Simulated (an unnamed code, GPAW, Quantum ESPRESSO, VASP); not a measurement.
SrGe₂Ir₂ (I4/mmm at the first geometry, P1 once the atoms are moved; 5 atoms in the cell) computed with different codes at matched settings

Self-consistent single point, at a second geometry (atoms moved at random). First geometry:

```
CELL_PARAMETERS angstrom
     -2.10214     2.10214     5.40077
      2.10214    -2.10214     5.40077
      2.10214     2.10214    -5.40077
ATOMIC_POSITIONS crystal
  Sr 0.00000 0.00000 0.00000
  Ge 0.36871 0.36871 0.00000
  Ge 0.63129 0.63129 0.00000
  Ir 0.25000 0.75000 0.50000
  Ir 0.75000 0.25000 0.50000
```

Second geometry:
```yaml
crystal:
  lattice:
    - [-2.10214, 2.10214, 5.40077]
    - [2.10214, -2.10214, 5.40077]
    - [2.10214, 2.10214, -5.40077]
  atoms:
    - { symbol: Sr, position: [0.00637, 0.99919, 0.00886] }
    - { symbol: Ge, position: [0.37424, 0.37000, 0.00103] }
    - { symbol: Ge, position: [0.61918, 0.62871, 0.98905] }
    - { symbol: Ir, position: [0.25108, 0.75583, 0.49574] }
    - { symbol: Ir, position: [0.74914, 0.24627, 0.50533] }
```

Shared settings, as the unnamed code writes them: kpoints.mp_grid.grid = 7 7 7; scf.occupations.method = gaussian; scf.occupations.width = 0.136 eV. Potentials and cutoffs stand in the table.

```tsv
code	model	ΔF from the first geometry (meV/atom)	pressure (GPa)	largest force (eV/Å)	cutoff
GPAW	PBEsol, GPAW PAW datasets PBEsol (made by gpaw-setup)	9.2	-3.10	0.554	550 eV
VASP	PBEsol, VASP's PBE PAW potentials (set 64)	9.1	-3.85	0.555	300 eV
unnamed code	PBEsol, PAW files made with PBE	9.2	-3.32	0.549	420 eV
Quantum ESPRESSO	PBEsol, PSlibrary PAW (PBE) pseudopotentials	7.3	-2.16	0.568	45 Ry
```

Size of the force on each atom (eV/Å): Sizes of forces hide their directions.

```tsv
code	Sr1	Ge2	Ge3	Ir4	Ir5
GPAW	0.221	0.295	0.386	0.526	0.554
VASP	0.219	0.283	0.380	0.523	0.555
unnamed code	0.216	0.299	0.386	0.517	0.549
Quantum ESPRESSO	0.218	0.146	0.337	0.535	0.568
```

On the unnamed code's run: spin-orbit coupling is off. Spin polarisation is off.

The spread over the programs that give each value: ΔF from the first geometry within 1.9 meV/atom; pressure within 1.69 GPa; largest force within 0.019 eV/Å.

The unnamed code's pressure is given at a fixed set of plane waves, as the other plane-wave codes print theirs; with its correction for the finite basis it is -3.27 GPa. In the pressure, Quantum ESPRESSO (by 1.05) lies more than 1 GPa from the median of the plane-wave programs. In the force vectors, Quantum ESPRESSO (by 0.193) lies more than 0.08 eV/Å from the median of the plane-wave programs.

VASP's run is marked for a possible Pulay error in its stress at this cutoff; no cutoff test was made.

The starting cell comes from a database of computed structures (which also holds hypothetical and non-ambient phases and stackings), without a prior relaxation at this level. For this run, on top of that: atoms moved at random.

Left out of this page: CP2K and SIESTA (not drawn, or without a comparable value).

Keys are those of the unnamed code.
